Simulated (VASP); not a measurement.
Calculation: PBE GGA, VASP's PBE PAW potentials (set 64) (plane waves; VASP).

Input for VASP

**INCAR**
```
SYSTEM = Br
PREC = Accurate; ENCUT = 400; LREAL = F
LASPH = T; ICHARG = 11
EDIFF = 1E-6; NELM = 100; ALGO = Normal
LMAXMIX = 4
ISMEAR = 0; SIGMA = 0.05
GGA = PE
LWAVE = F; LCHARG = F
```

KPOINTS:
```
k-points along high-symmetry lines
8
Line-mode
Reciprocal
  0.000000   0.000000   0.000000 ! GAMMA
  0.500000   0.500000   0.000000 ! Y

  0.500000   0.500000   0.000000 ! Y
  0.268056   0.731944   0.000000 ! F_0

 -0.268056   0.268056   0.000000 ! DELTA_0
  0.000000   0.000000   0.000000 ! GAMMA

  0.000000   0.000000   0.000000 ! GAMMA
  0.000000   0.000000   0.500000 ! Z

  0.000000   0.000000   0.500000 ! Z
 -0.268056   0.268056   0.500000 ! B_0

  0.268056   0.731944   0.500000 ! G_0
  0.500000   0.500000   0.500000 ! T

  0.500000   0.500000   0.500000 ! T
  0.500000   0.500000   0.000000 ! Y

  0.000000   0.000000   0.000000 ! GAMMA
  0.000000   0.500000   0.000000 ! S

  0.000000   0.500000   0.000000 ! S
  0.000000   0.500000   0.500000 ! R

  0.000000   0.500000   0.500000 ! R
  0.000000   0.000000   0.500000 ! Z

  0.000000   0.000000   0.500000 ! Z
  0.500000   0.500000   0.500000 ! T
```

POSCAR:
```
Br
1
    8.2380607219    -2.1218291766     0.0000000000
    8.2380607219     2.1218291766    -0.0000000000
    0.0000000000    -0.0000000000     8.7278495367
Br
4
Direct
  0.8579122963   0.1420877037   0.1183800518
  0.6420877037   0.3579122963   0.6183800518
  0.1420877037   0.8579122963   0.8816199482
  0.3579122963   0.6420877037   0.3816199482
```

POTCAR, in this order: Br (PBE.64 set). Program: vasp_std. Read from the step before: CHGCAR.

The run wrote:

OUTCAR:
```
 ion  position               nearest neighbor table
   1  0.858  0.142  0.118-   3 2.39
   2  0.642  0.358  0.618-   4 2.39
   3  0.142  0.858  0.882-   1 2.39
   4  0.358  0.642  0.382-   2 2.39
  LATTYP: Found a base centered orthorhombic cell.
 ALAT       =     4.2436583532
 B/A-ratio  =     3.8825277797
 C/A-ratio  =     2.0566805361
 Subroutine PRICEL returns:
 Original cell was already a primitive cell.
 Subroutine GETGRP returns: Found  8 space group operations
The static configuration has the point symmetry C_2h.
 The point group associated with its full space group is D_2h.
The dynamic configuration has the point symmetry C_2h.
 Subroutine INISYM returns: Found  8 space group operations
   k-points           NKPTS =     88   k-points in BZ     NKDIM =     88   number of bands    NBANDS=     18
   number of dos      NEDOS =    301   number of ions     NIONS =      4
   total plane-waves  NPLWV = 188160
   dimension x,y,z NGX =    56 NGY =   56 NGZ =   60
   dimension x,y,z NGXF=   112 NGYF=  112 NGZF=  120
   ions per type =               4
   PREC   = accura    normal or accurate (medium, high low for compatibility)
   ISTART =      0    job   : 0-new  1-cont  2-samecut
   ICHARG =     11    charge: 1-file 2-atom 10-const
   ISPIN  =      1    spin polarized calculation?
   LNONCOLLINEAR =      F non collinear calculations
   LSORBIT =      F    spin-orbit coupling
   INIWAV =      1    electr: 0-lowe 1-rand  2-diag
   ENCUT  =  400.0 eV  29.40 Ry    5.42 a.u.  13.87 13.87 14.23*2*pi/ulx,y,z
   NELM   =    100;   NELMIN=  2; NELMDL= -5     # of ELM steps
   EDIFF  = 0.1E-05   stopping-criterion for ELM
   LREAL  =      F    real-space projection
   NLSPLINE    = F    spline interpolate recip. space projectors
   LMAXMIX     =    4 max onsite mixed and CHGCAR
   VOSKOWN=      0    Vosko Wilk Nusair interpolation
   EDIFFG = 0.1E-04   stopping-criterion for IOM
   NSW    =      0    number of steps for IOM
   NBLOCK =      1;   KBLOCK =      1    inner block; outer block
   IBRION =     -1    ionic relax: 0-MD 1-quasi-New 2-CG
   NFREE  =      0    steps in history (QN), initial steepest desc. (CG)
   ISIF   =      2    stress and relaxation
   ISYM   =      2    0-nonsym 1-usesym 2-fastsym
   TEIN   =    0.0    initial temperature
   TEBEG  =    0.0;   TEEND  =   0.0 temperature during run
   SMASS  =  -3.00    Nose mass-parameter (am)
   PSTRESS=    0.0 pullay stress
   NELECT =      28.0000    total number of electrons
   EFERMI =   0.00;   METHOD = LEGACY
   ISMEAR =     0;   SIGMA  =   0.05  broadening in eV -4-tet -1-fermi 0-gaus
   IALGO  =     38    algorithm
   LDIAG  =      T    sub-space diagonalisation (order eigenvalues)
   IMIX   =      4    mixing-type and parameters
     AMIX     =   0.40;   BMIX     =  1.00
     AMIX_MAG =   1.60;   BMIX_MAG =  1.00
     AMIN     =   0.10
   GGA     = PE    functional components
   VOSKOWN =     0    Vosko Wilk Nusair interpolation
   LHFCALC =     F    Hartree Fock is set to
   LHFONE  =     F    Hartree Fock one center treatment
   AEXX    =    0.0000 exact exchange contribution
   IVDW    =     0    specifies the selected vdW correction
   LEPSILON=     F    determine dielectric tensor
   LRPA    =     F    only Hartree local field effects (RPA)
  energy-cutoff  :      400.00
  volume of cell :      305.12
      direct lattice vectors                 reciprocal lattice vectors
     8.238060722 -2.121829177  0.000000000     0.060693896 -0.235645737  0.000000000
     8.238060722  2.121829177  0.000000000     0.060693896  0.235645737  0.000000000
     0.000000000  0.000000000  8.727849537     0.000000000  0.000000000  0.114575761
 k-point     1 :   0.0000 0.0000 0.0000  plane waves:    5489
 k-point     2 :   0.0714 0.0714 0.0000  plane waves:    5495
 k-point     3 :   0.1429 0.1429 0.0000  plane waves:    5503
 k-point     4 :   0.2143 0.2143 0.0000  plane waves:    5517
 k-point     5 :   0.2857 0.2857 0.0000  plane waves:    5539
...
```

File OSZICAR:
```
       N       E                     dE             d eps       ncg     rms          rms(c)
DAV:   1     0.208913636390E+03    0.20891E+03   -0.83584E+03  3168   0.931E+02
DAV:   2     0.212783227355E+02   -0.18764E+03   -0.18467E+03  5008   0.189E+02
DAV:   3    -0.568658881876E+01   -0.26965E+02   -0.26903E+02  4128   0.852E+01
DAV:   4    -0.605193692825E+01   -0.36535E+00   -0.36500E+00  3524   0.119E+01
DAV:   5    -0.605663810531E+01   -0.47012E-02   -0.47008E-02  4026   0.133E+00
DAV:   6    -0.605669594318E+01   -0.57838E-04   -0.57837E-04  3612   0.154E-01
DAV:   7    -0.605669729866E+01   -0.13555E-05   -0.13555E-05  4054   0.217E-02
DAV:   8    -0.605669732845E+01   -0.29791E-07   -0.29794E-07  2876   0.336E-03
   1 F= -.60566973E+01 E0= -.60566973E+01  d E =-.142944E-15
```

OUTCAR:
```
 val. band max:       -3.8682517060   @ k =   0.0000   0.0000   0.0000

 cond. band min:      -2.4895345734   @ k =   0.0000   0.0714   0.0000



 k-point     1 :       0.0000    0.0000    0.0000
  band No.  band energies     occupation
      1     -19.4635      2.00000
      2     -18.9247      2.00000
      3     -17.3291      2.00000
      4     -16.3432      2.00000
      5      -8.7039      2.00000
      6      -7.4584      2.00000
      7      -6.5798      2.00000
      8      -6.0591      2.00000
      9      -5.8726      2.00000
     10      -5.7141      2.00000
     11      -5.1512      2.00000
     12      -4.8979      2.00000
     13      -4.2933      2.00000
     14      -3.8683      2.00000
     15      -2.4854      0.00000
     16      -1.6070      0.00000
     17       1.4439      0.00000
     18       2.9939      0.00000

 k-point     2 :       0.0714    0.0714    0.0000
  band No.  band energies     occupation
      1     -19.4635      2.00000
      2     -18.9247      2.00000
      3     -17.3291      2.00000
      4     -16.3432      2.00000
      5      -8.7039      2.00000
      6      -7.4584      2.00000
      7      -6.5800      2.00000
      8      -6.0591      2.00000
      9      -5.8727      2.00000
     10      -5.7141      2.00000
     11      -5.1512      2.00000
     12      -4.8980      2.00000
     13      -4.2933      2.00000
     14      -3.8683      2.00000
     15      -2.4853      0.00000
     16      -1.6070      0.00000
     17       1.4621      0.00000
     18       3.0045      0.00000

 k-point     3 :       0.1429    0.1429    0.0000
  band No.  band energies     occupation
      1     -19.4635      2.00000
      2     -18.9247      2.00000
      3     -17.3291      2.00000
      4     -16.3432      2.00000
      5      -8.7039      2.00000
      6      -7.4584      2.00000
      7      -6.5803      2.00000
      8      -6.0591      2.00000
      9      -5.8728      2.00000
     10      -5.7141      2.00000
...
```

The density is held fixed in this step, so its total energy and stress have no physical meaning. Without a dispersion term in the relaxation, distances and binding between the weakly bound layers, chains or molecules are unreliable, and so is what depends on them.

The structure comes from a Br entry (Cmce) of the Crystallography Open Database whose long axis is evidently wrong: the layers of Br₂ molecules lie 8.24 Å apart here, far wider than in real solid bromine. The cell is thus hypothetical, and its bands and gap are those of nearly isolated layers, not of the real crystal. It was relaxed first, which changed the volume by -6 %.
